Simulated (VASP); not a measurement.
Method: PBE GGA, VASP's PBE PAW potentials (set 64) (plane waves; VASP).

VASP input:

**INCAR**
```
SYSTEM = Be
PREC = Accurate
ENCUT = 300
EDIFF = 1E-6
NELM = 100
ALGO = Normal
LREAL = .FALSE.
LASPH = .TRUE.
ISMEAR = -1
SIGMA = 0.1
GGA = PE
LWAVE = .FALSE.
LCHARG = .FALSE.
ISIF = 2
```

### POSCAR
```
Be
1
    2.2647800000     0.0000000000     0.0000000000
   -1.1323900000     1.9613570000     0.0000000000
    0.0000000000     0.0000000000     3.5741000000
Be
2
Direct
  0.3333330000   0.6666670000   0.7500000000
  0.6666670000   0.3333330000   0.2500000000
```

File KPOINTS:
```
Automatic mesh
0
Gamma
22 22 12
0 0 0
```

POTCAR, in this order: Be (PBE.64 set). Program: vasp_std.

The run wrote:

### OSZICAR
```
       N       E                     dE             d eps       ncg     rms          rms(c)
DAV:   1    -0.495623663866E+01   -0.49562E+01   -0.13199E+03  4596   0.354E+02
DAV:   2    -0.758458062791E+01   -0.26283E+01   -0.25187E+01  6636   0.390E+01
DAV:   3    -0.759793334724E+01   -0.13353E-01   -0.13347E-01  5502   0.271E+00
DAV:   4    -0.759794396176E+01   -0.10615E-04   -0.10614E-04  6486   0.680E-02
DAV:   5    -0.759794397515E+01   -0.13390E-07   -0.13553E-07  5418   0.858E-04    0.120E+00
DAV:   6    -0.755194286061E+01    0.46001E-01   -0.58152E-03  4950   0.101E+00    0.731E-01
DAV:   7    -0.753345099241E+01    0.18492E-01   -0.63600E-03  4932   0.104E+00    0.271E-02
DAV:   8    -0.753343114671E+01    0.19846E-04   -0.11264E-05  6306   0.363E-02    0.925E-03
DAV:   9    -0.753343030405E+01    0.84266E-06   -0.25013E-06  5490   0.184E-02
   1 F= -.75334303E+01 E0= -.75313021E+01  d E =-.425635E-02
```

**OUTCAR**
```
------------------------ aborting loop because EDIFF is reached ----------------------------------------
  FORCE on cell =-STRESS in cart. coord.  units (eV):
  Direction    XX          YY          ZZ          XY          YZ          ZX
  --------------------------------------------------------------------------------------
  Total       -0.0197359     -0.0197359     -0.0475256      0.0000000      0.0000000      0.0000000
  in kB       -1.9916756     -1.9916756     -4.7961015      0.0000000      0.0000000      0.0000000
  external PRESSURE =      -2.9264842 kB  Pullay stress =       0.0000000 kB
  volume of cell :       15.88
      direct lattice vectors                 reciprocal lattice vectors
     2.264780000  0.000000000  0.000000000     0.441543991  0.254925544  0.000000000
    -1.132390000  1.961357000  0.000000000     0.000000000  0.509851088  0.000000000
     0.000000000  0.000000000  3.574100000     0.000000000  0.000000000  0.279790717
 POSITION                                       TOTAL-FORCE (eV/Angst)
 -----------------------------------------------------------------------------------
     -0.00000      1.30757      2.68058        -0.000000      0.000000      0.000000
      1.13239      0.65379      0.89353         0.000000     -0.000000      0.000000
 -----------------------------------------------------------------------------------
    total drift:                                0.000001     -0.000000      0.000003
  FREE ENERGIE OF THE ION-ELECTRON SYSTEM (eV)
  ---------------------------------------------------
  free  energy   TOTEN  =        -7.5334303041 eV

  energy  without entropy=       -7.5291739494  energy(sigma->0) =       -7.53130213
```
(Selected blocks of OUTCAR.)

### OUTCAR
```
 val. band max:        7.0443217164   @ k =   0.3182   0.0909   0.0000

 cond. band min:       7.1433946361   @ k =   0.2727   0.2273   0.0833


 Fermi energy:         7.1398467344

 k-point     1 :       0.0000    0.0000    0.0000
  band No.  band energies     occupation
      1      -4.3365      2.00000
      2       2.5466      2.00000
      3       8.0537      0.00021
      4      22.9872      0.00000
      5      22.9872      0.00000
      6      25.8148      0.00000

 k-point     2 :       0.0455   -0.0000    0.0000
  band No.  band energies     occupation
      1      -4.2770      2.00000
      2       2.6244      2.00000
      3       8.0720      0.00018
      4      22.4818      0.00000
      5      22.5963      0.00000
      6      25.8204      0.00000

 k-point     3 :       0.0909   -0.0000    0.0000
  band No.  band energies     occupation
      1      -4.0987      2.00000
      2       2.8576      2.00000
      3       8.1245      0.00011
      4      21.1800      0.00000
      5      21.7435      0.00000
      6      25.7958      0.00000

 k-point     4 :       0.1364   -0.0000    0.0000
  band No.  band energies     occupation
      1      -3.8012      2.00000
      2       3.2457      2.00000
      3       8.2020      0.00005
      4      19.4592      0.00000
      5      20.7732      0.00000
      6      25.6634      0.00000

 k-point     5 :       0.1818   -0.0000    0.0000
  band No.  band energies     occupation
      1      -3.3846      2.00000
      2       3.7877      2.00000
      3       8.2814      0.00002
      4      17.6205      0.00000
      5      19.8238      0.00000
      6      25.2357      0.00000

 k-point     6 :       0.2273   -0.0000    0.0000
  band No.  band energies     occupation
      1      -2.8490      2.00000
      2       4.4822      2.00000
      3       8.3098      0.00002
      4      15.8726      0.00000
      5      18.9563      0.00000
      6      23.8044      0.00000
...
```

At this cut-off the stress carries a Pulay error, which pulls relaxed volumes low. Be is a metal: the "val. band max" and "cond. band min" lines only give levels next to the Fermi energy on this k-mesh, and their difference is no band gap.

The structure comes from a computed database's Be entry; how it stands against other phases isn't given here. The cell was not relaxed at this level. The run is one of a series of settings (KPOINTS 22×22×12 Γ-centred mesh against the base run), some of them coarse on purpose.
